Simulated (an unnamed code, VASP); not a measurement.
# Cross-check of Zr3N2F2 between VASP and the unnamed code

Aim: how closely do two programs agree when they are given the same cell, functional and k mesh? Of the first pair: The structure shown is the start of the unnamed-code relaxation below; VASP solves that cell, so the two are compared at the walk's first step.

Main program and level: unnamed code; plane waves, with VASP 6.6.1 beside it; PBE.

## 1. The structure

The cell holds 7 atoms: 2 F, 3 Zr and 2 N. Cell: a = 3.300 Å, b = 3.300 Å, c = 22.300 Å, α = 90.0°, β = 90.0°, γ = 120.0°. It derives from Zr3N2. Kind MXene sheet; termination F; lattice typed, then relaxed in the plane. Vacuum lies along c.

## 2. The unnamed code: relaxation, PBE

The unnamed code runs on its default PAW (the set named soft_2) files.

The two programs are compared at the cell with which this relaxation starts, whose forces are those of its first step.

input.yaml

```yaml
crystal:
  lattice:
    - [3.3, 0.0, 0.0]
    - [-1.65, 2.8578838325, 0.0]
    - [0.0, 0.0, 22.3]
  atoms:
    - { symbol: F, position: [0.666666667, 0.333333333, 0.66367713] }
    - { symbol: Zr, position: [0.333333333, 0.666666667, 0.607623318] }
    - { symbol: "N", position: [0.0, 0.0, 0.553811659] }
    - { symbol: Zr, position: [0.666666667, 0.333333333, 0.5] }
    - { symbol: "N", position: [0.333333333, 0.666666667, 0.446188341] }
    - { symbol: Zr, position: [0.0, 0.0, 0.392376682] }
    - { symbol: F, position: [0.666666667, 0.333333333, 0.33632287] }
kpoints:
  mp_grid: { grid: [12, 12, 1] }
scf:
  occupations: { method: fermi_dirac, width: 0.05 }
  n_extra_bands: 8
hamiltonian:
  xc: pbe
  pseudopotentials: { kind: paw }
output:
  forces: true
  write_potential: true
  volumetric_format: []
relax:
  f_tol: 0.03
  max_steps: 45
  cell: { fix: [c, alpha, beta] }
```

Launch:

```sh
$ dft run input.yaml --threads 4 --pin off --max-ram 6144MiB --backend cpu --events-out ev --progress --plain --runs-dir out
```

Numbers of over 12 decimals in the logs are rounded to 6 here.

The program printed:

```text
scf.n_extra_bands = 8 over 30 filled bands (N_el = 60.0): the run solves 38 bands
Engine: dft, aarch64-unknown-linux-gnu
Pseudopotentials: kind: paw
Pseudopotential: F, paw, valence charge 7, recommended cutoff 420 eV (normal), F.paw
Pseudopotential: Zr, paw, valence charge 12, recommended cutoff 420 eV (normal), Zr.paw
Pseudopotential: N, paw, valence charge 5, recommended cutoff 420 eV (normal), N.paw
Functional definition: PBE
  parameter kappa = 0.804
  parameter beta = 0.066725
  exchange = pbe_x(kappa = kappa, mu = beta*pi^2/3)
  correlation = pbe_c(beta = beta)
Crystal: 7 atoms, lattice volume = 210.312 Å³
Basis set: ecut = 420 eV, 4191 PW (Γ), exchange–correlation on 48×48×300 points (8 copies of the dense FFT grid, shifted against one another)
Bands: 38, of which v1, the nominal top of the filled ones, is band 30 counted from 1 (29 counted from 0)
Symmetry: 12 space group operations
Space group: P-3m1 (ITA 164), of the structure as read, at distance tolerance 5.9e-5 Å
k-points: 19 of 144
Non-local potential: F, projectors of the file, l = 0: 2, l = 1: 2, l = 2: 1
Non-local potential: Zr, projectors of the file, l = 0: 3, l = 1: 2, l = 2: 2, l = 3: 2
Non-local potential: N, projectors of the file, l = 0: 2, l = 1: 2, l = 2: 1
PAW form: soft (Blöchl's): semilocal exchange-correlation on the pseudo side does not see the compensation charge
PAW one-centre angular grid: F, 110 points (default); XC on 64 Gauss nodes
PAW one-centre angular grid: Zr, 590 points (default); XC on 64 Gauss nodes
PAW one-centre angular grid: N, 110 points (default); XC on 64 Gauss nodes
Initial density: superposition of atomic densities (neutral atoms: chi_scale 0, normalization atom), corrected by the library's trained network
Initial wavefunctions: pseudopotential atomic-orbital guess
Functional: x = pbe(κ = 0.804, μ = 0.219515), c = pbe(β = 0.066725)
SCF iter   1: F=—  HF=-14945.864141 eV  |F-HF|=—  |Δ(HF+E_count)|=         —  Δρ=3.86e-3  dr2=9.87e-2  ethr=1.77e-3  ⟨swp⟩=7.8  Hψ=3399  notcnv=0  defer=4
preconditioner: auto → LDOS  [metal: Δε(μ)=0.045 eV  Ē_g=17.596 eV  σ=0.050 eV  W_gap=0.22  n_scr=20 (ndim 8)  ℏωp=18.8 eV  f_vac=0.579  D(μ)=3.50/eV (n_scr^D=12)  β→1.0]
SCF iter   2: F=—  HF=-14945.857233 eV  |F-HF|=—  |Δ(HF+E_count)|=   6.91e-3  Δρ=2.37e-3  dr2=7.15e-3  ethr=1.64e-4  ⟨swp⟩=2.5  Hψ=1283  notcnv=0  defer=25
SCF iter   3: F=—  HF=-14945.856063 eV  |F-HF|=—  |Δ(HF+E_count)|=   1.17e-3  Δρ=8.36e-4  dr2=1.72e-3  ethr=1.19e-5  ⟨swp⟩=2.0  Hψ=1317  notcnv=0  defer=25
SCF iter   4: F=—  HF=-14945.855747 eV  |F-HF|=—  |Δ(HF+E_count)|=   3.16e-4  Δρ=1.49e-4  dr2=1.42e-4  ethr=2.86e-6  ⟨swp⟩=2.1  Hψ=1023  notcnv=0  defer=25
SCF iter   5: F=—  HF=-14945.855747 eV  |F-HF|=—  |Δ(HF+E_count)|=   4.53e-7  Δρ=3.96e-5  dr2=8.21e-6  ethr=2.36e-7  ⟨swp⟩=2.5  Hψ=1151  notcnv=0  defer=25
SCF iter   6: F=—  HF=-14945.855444 eV  |F-HF|=—  |Δ(HF+E_count)|=   3.03e-4  Δρ=9.91e-6  dr2=3.08e-7  ethr=1.37e-8  ⟨swp⟩=2.1  Hψ=1051  notcnv=0  defer=25
SCF iter   7: F=-14945.855444 eV  HF=-14945.855444 eV  |F-HF|=7.41e-8  |Δ(HF+E_count)|=   9.90e-8  Δρ=3.04e-6  dr2=2.12e-8  ethr=1.67e-10  ⟨swp⟩=11.1  Hψ=5835  notcnv=0
SCF 1 converged in 7 iterations: F = -14945.855444 eV  dr2 = 2.12e-8
  greatest PAW one-centre occupation: 0.996 electrons in one spin orbital (limit 2), on the Zr atom at site 5 (counted from 0), in its partial waves of l = 0
relax step   1: F+E_penalty+E_count = -14945.85544374 eV  Δ(F+E_penalty+E_count) = +0.000e0 eV  max|allowed force component| = 1.490e0 eV/Å  Δτ_max = 0.0000 Å  P = +2.378 GPa  Ω = 210.312 Å³  fix = [c, alpha, beta]  reactions: c +5.763 GPa  (7 SCF iters, dr2 threshold 1.00e-7 eV, accepted)
[...]
relax step   8: F+E_penalty+E_count = -14946.22365697 eV  Δ(F+E_penalty+E_count) = -3.092e-4 eV  max|allowed force component| = 2.671e-4 eV/Å  Δτ_max = 0.0016 Å  P = -0.001 GPa  Ω = 202.894 Å³  energy of the carried Pulay correction = +2.678e-4 eV  fix = [c, alpha, beta]  reactions: c +0.001 GPa  (5 SCF iters, dr2 threshold 1.09e-8 eV, accepted)
[...]
relax step   9: F+E_penalty+E_count = -14946.22335303 eV  Δ(F+E_penalty+E_count) = +3.039e-4 eV  max|allowed force component| = 2.339e-4 eV/Å  Δτ_max = 0.0000 Å  P = -0.002 GPa  Ω = 202.894 Å³  fix = [c, alpha, beta]  reactions: c +0.001 GPa  stress off target by 3.49e-3 GPa on what of the cell is left free  SCF on the basis re-selected at this cell (its energy is not comparable with the rows above)  (5 SCF iters)
basis re-selected at this cell: Δ(F+E_penalty+E_count) = +3.039e-4 eV, ΔP = -0.002 GPa vs the last step (what re-selecting the basis moved, of the pressure what is left beyond the Pulay correction that the steps carried, after the strain that the cell walked since its last selection, with what the two solves' SCF thresholds leave and, on support functions, any second-order correction that the steps lacked; it is no m [...]
WARN: The output density's exchange-correlation potential varies sharply where the density is thin. Do not read a vacuum level from v_tot or v_xc, or from such a field of the output density. On a cell that repeats whose density bears no net charge and no dipole along the vacuum's axis use v_es (v_loc + v_h of the components); under efield.dipole_correction with no amplitude use v_es + v_field, which holds any externa [...]
SCF converged after 5 iterations
Free energy (F): -14946.223353 eV
Harris-Foulkes:  -14946.223353 eV  (|F-HF|=3.64e-12)
Internal energy: -14946.208778 eV  (E = F + TS)
E sigma→0 (E₀):  -14946.216065 eV
Entropy (-TS):   -0.014575 eV (-2.082 meV/atom)
Fermi energy:    4.594243 eV
--- Per-component energies (eV) ---
  E_band       = -856.894579
  E_kinetic    = 1683.629383
  E_local      = -50602.026930  (includes V_loc(G=0)·N_el)
  E_nonlocal   = 473.518606
  E_hartree    = 24467.274255
  E_xc         = -770.403256
  E_vxc        = -937.849675  (∫ρ·V_xc dr)
  E_paw        = -9515.807127  (= ΣΔE_a)
  E_vpaw       = -408.718760  (= ΣTr[D̂ρ^β])
  E_aug_tail   = 0.004376  (compensation charges beyond the density's cutoff)
  E_ewald      = 19317.601917
  E_smearing   = -0.014575  (= −TS)
  E_closure    = -0.000000  (closes the sum)
  Σ components = -14946.223353   (vs F -14946.223353, Δ=0.00e0)
--- Forces (eV/Å), atoms counted from 1 ---
  atom   1  F      0.00000000     0.00000000     0.00023386
  atom   2  Zr    -0.00000000    -0.00000000     0.00022594
  atom   3  N      0.00000000     0.00000000    -0.00013373
  atom   4  Zr     0.00000000     0.00000000     0.00000000
  atom   5  N     -0.00000000    -0.00000000     0.00013373
  atom   6  Zr     0.00000000     0.00000000    -0.00022594
  atom   7  F     -0.00000000    -0.00000000    -0.00023386
  max |Σ_I F_I| component: 1.04e-17 eV/Å
--- Stress (GPa, compression-positive) ---
       -0.003492       0.000000       0.000000
        0.000000      -0.003492       0.000000
        0.000000       0.000000       0.000802
  P = ⅓ Tr σ = -0.0021 GPa (-0.021 kbar)
--- Band table (eV; the first three rows and the last of 19) ---
  k-point 0: bands = [... 26 lower, 0.2543, 0.2543, 4.1118, 4.1273, 4.1273, 5.1982, 5.2958, 5.2958, ... 4 higher]
  k-point 1: bands = [... 26 lower, 0.0293, 0.2008, 3.7692, 4.1831, 4.2829, 5.0645, 5.3750, 5.3848, ... 4 higher]
  k-point 2: bands = [... 26 lower, -0.2233, 0.0946, 3.0828, 4.3143, 4.7298, 4.8835, 5.3675, 5.6769, ... 4 higher]
  k-point 18: bands = [... 26 lower, -0.6566, -0.6566, 4.6579, 4.6579, 4.8629, 5.5086, 5.7427, 5.7427, ... 4 higher]
--- Relaxed structure (7 steps of the walk, 7 accepted, 2 SCFs on fresh bases) ---
  F+E_penalty+E_count = -14946.22335303 eV   max|allowed force component| = 2.339e-4 eV/Å   (the final SCF, on the basis selected at the relaxed cell)
  cell:  # Å, volume = 202.8935 Å³
    - [3.241279, 0.0, 0]
    - [-1.620639, 2.807030, 0]
    - [0, 0, 22.3]
  atoms:
    - { symbol: F, position: [0.666667, 0.333333, 0.675655] }
    - { symbol: Zr, position: [0.333333, 0.666667, 0.614637] }
    - { symbol: N, position: [1.561687026786867e-17, -2.907726968487035e-17, 0.560875] }
    - { symbol: Zr, position: [0.666667, 0.333333, 0.5] }
    - { symbol: N, position: [0.333333, 0.666667, 0.439125] }
    - { symbol: Zr, position: [8.576104200747147e-18, -2.9077269684870345e-17, 0.385363] }
    - { symbol: F, position: [0.666667, 0.333333, 0.324345] }
```

Elapsed: 18 s, on 4 threads of Arm Neoverse V2, shared host; peak memory 0.65 GiB.

## 3. VASP: single point, PBE, start cell, pair 1

The same cell, functional, mesh and smearing now go to VASP, with its own data sets.

Lines of VASP's logs that name or quote its potential files are left out.

INCAR

```
SYSTEM = Zr3N2F2
PREC = Accurate
ENCUT = 520
EDIFF = 1E-06
NELM = 120
ISMEAR = -1
SIGMA = 0.05
LREAL = .FALSE.
ALGO = Normal
GGA = PE
NBANDS = 37
LASPH = .TRUE.
LORBIT = 11
LWAVE = .FALSE.
LCHARG = .FALSE.
ISIF = 2
GGA_COMPAT = .FALSE.
KPAR = 2
```

POSCAR

```
Zr3N2F2
1.0
    3.3000000000      0.0000000000      0.0000000000
   -1.6500000000      2.8578840000      0.0000000000
    0.0000000000      0.0000000000     22.3000000000
F Zr N
2 3 2
Direct
    0.6666666667      0.3333333333      0.6636771300
    0.6666666667      0.3333333333      0.3363228700
    0.3333333333      0.6666666667      0.6076233184
    0.6666666667      0.3333333333      0.5000000000
    0.0000000000      0.0000000000      0.3923766816
    0.0000000000      0.0000000000      0.5538116592
    0.3333333333      0.6666666667      0.4461883408
```

KPOINTS

```
Automatic mesh
0
Gamma
12 12 1
0 0 0
```

PAW data sets: F, Zr_sv and N (PBE family, release 64).

Launch:

```sh
$ mpirun -np 2 vasp_std
```

The program printed:

```text
[banner, memory and clock lines left out]
running    2 mpi-ranks, on    1 nodes
 distrk:  each k-point on    1 cores,    2 groups
 distr:  one band on    1 cores,    1 groups

 POSCAR found type information on POSCAR F ZrN
 POSCAR found :  3 types and       7 ions
 LDA part: xc-table for (Slater+PW92), standard interpolation
 POSCAR, INCAR and KPOINTS ok, starting setup
 FFT: planning ... GRIDC
 FFT: planning ... GRID_SOFT
 FFT: planning ... GRID
 WAVECAR not read
 entering main loop
       N       E                     dE             d eps       ncg     rms          rms(c)
DAV:   1     0.664859687082E+03    0.66486E+03   -0.32152E+04  1582   0.148E+03
DAV:   2    -0.554997570016E+01   -0.67041E+03   -0.65747E+03  1710   0.435E+02
DAV:   3    -0.667347545579E+02   -0.61185E+02   -0.60624E+02  1949   0.121E+02
DAV:   4    -0.718291059164E+02   -0.50944E+01   -0.50775E+01  2524   0.302E+01
DAV:   5    -0.720283052786E+02   -0.19920E+00   -0.19909E+00  1959   0.498E+00    0.376E+01
DAV:   6    -0.614794280008E+02    0.10549E+02   -0.71639E+01  1874   0.438E+01    0.161E+01
DAV:   7    -0.614177820906E+02    0.61646E-01   -0.10940E+01  1885   0.158E+01    0.857E+00
DAV:   8    -0.611989343666E+02    0.21885E+00   -0.33052E+00  1781   0.115E+01    0.197E+00
DAV:   9    -0.611327131887E+02    0.66221E-01   -0.43975E-01  1842   0.367E+00    0.806E-01
DAV:  10    -0.611302664072E+02    0.24468E-02   -0.78342E-02  2220   0.136E+00    0.554E-01
DAV:  11    -0.611234874596E+02    0.67789E-02   -0.22317E-02  1842   0.885E-01    0.129E-01
DAV:  12    -0.611233075618E+02    0.17990E-03   -0.23956E-03  2036   0.248E-01    0.944E-02
DAV:  13    -0.611235662145E+02   -0.25865E-03   -0.10619E-03  1924   0.152E-01    0.459E-02
DAV:  14    -0.611242196772E+02   -0.65346E-03   -0.65581E-04  1756   0.125E-01    0.428E-02
[...]
DAV:  18    -0.611249517086E+02   -0.61540E-04   -0.52483E-06  1492   0.116E-02    0.337E-03
DAV:  19    -0.611249815274E+02   -0.29819E-04   -0.48296E-06  1391   0.787E-03    0.173E-03
DAV:  20    -0.611249901909E+02   -0.86635E-05   -0.30764E-07  1132   0.225E-03    0.132E-03
DAV:  21    -0.611250064039E+02   -0.16213E-04   -0.15982E-06  1282   0.415E-03    0.161E-03
DAV:  22    -0.611250090235E+02   -0.26196E-05   -0.10968E-07  1076   0.177E-03    0.119E-03
DAV:  23    -0.611250118314E+02   -0.28079E-05   -0.16581E-07  1082   0.146E-03    0.410E-04
DAV:  24    -0.611250129515E+02   -0.11201E-05   -0.58229E-08  1037   0.104E-03    0.229E-04
DAV:  25    -0.611250130588E+02   -0.10737E-06   -0.15491E-08   973   0.498E-04
   1 F= -.61125013E+02 E0= -.61111093E+02  d E =-.278405E-01
```

(Part 1 of 2 ends here.)

[Lines on the potential files, build, host, timing and source positions are cut from VASP's logs without a mark.]

[Logs are printed without paths, hosts, clocks, repeated set-up lines and the standing remarks that a program may print on its own settings, such as how far it seeks lower states.]

[Hosts, paths, dates, database ids (printed as entryN), source tags and the programs' standing remarks are cut or masked in the printed files.]

[VASP runs that did not converge can be left out without a line of their own.]
